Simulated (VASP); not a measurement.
OSZICAR of a VASP run on Li$_{2}$O (antifluorite):

### OSZICAR
```
       N       E                     dE             d eps       ncg     rms          rms(c)
DAV:   1     0.415628022629E+02    0.41563E+02   -0.63188E+03   708   0.129E+03
DAV:   2    -0.789496442947E+01   -0.49458E+02   -0.48272E+02   804   0.235E+02
DAV:   3    -0.128971939294E+02   -0.50022E+01   -0.49813E+01  1288   0.602E+01
DAV:   4    -0.129402711693E+02   -0.43077E-01   -0.43060E-01   912   0.720E+00
DAV:   5    -0.129405854727E+02   -0.31430E-03   -0.31429E-03  1056   0.459E-01    0.751E+00
DAV:   6    -0.111828399811E+02    0.17577E+01   -0.96938E+00   704   0.198E+01    0.286E+00
DAV:   7    -0.111549968413E+02    0.27843E-01   -0.23085E-01   780   0.419E+00    0.148E+00
DAV:   8    -0.111543127790E+02    0.68406E-03   -0.67153E-02   804   0.317E+00    0.362E-01
DAV:   9    -0.111532074210E+02    0.11054E-02   -0.79928E-03   894   0.819E-01    0.111E-01
DAV:  10    -0.111537890240E+02   -0.58160E-03   -0.11601E-03   760   0.295E-01    0.651E-02
DAV:  11    -0.111537513457E+02    0.37678E-04   -0.75187E-05   918   0.111E-01    0.132E-02
DAV:  12    -0.111537523849E+02   -0.10391E-05   -0.88870E-06   858   0.293E-02    0.168E-03
DAV:  13    -0.111537525721E+02   -0.18724E-06   -0.10127E-06   808   0.965E-03    0.109E-03
DAV:  14    -0.111537525483E+02    0.23848E-07   -0.38861E-08   638   0.226E-03
   1 F= -.11153753E+02 E0= -.11153753E+02  d E =0.000000E+00
```

Problem. Which electronic solver shows in the log?

Solution. It is blocked Davidson (ALGO = Normal, or the opening steps of other solvers). The INCAR had ALGO = Normal.

Problem. Can the final energy be trusted as converged?

Solution. The calculation finished and met its thresholds. It stopped with EDIFF = 1E-7, NELM = 100 (optB86b-vdW, plane waves, VASP's PBE PAW potentials (set 64)).

The compound is Li2O in the antifluorite structure. It was relaxed first.
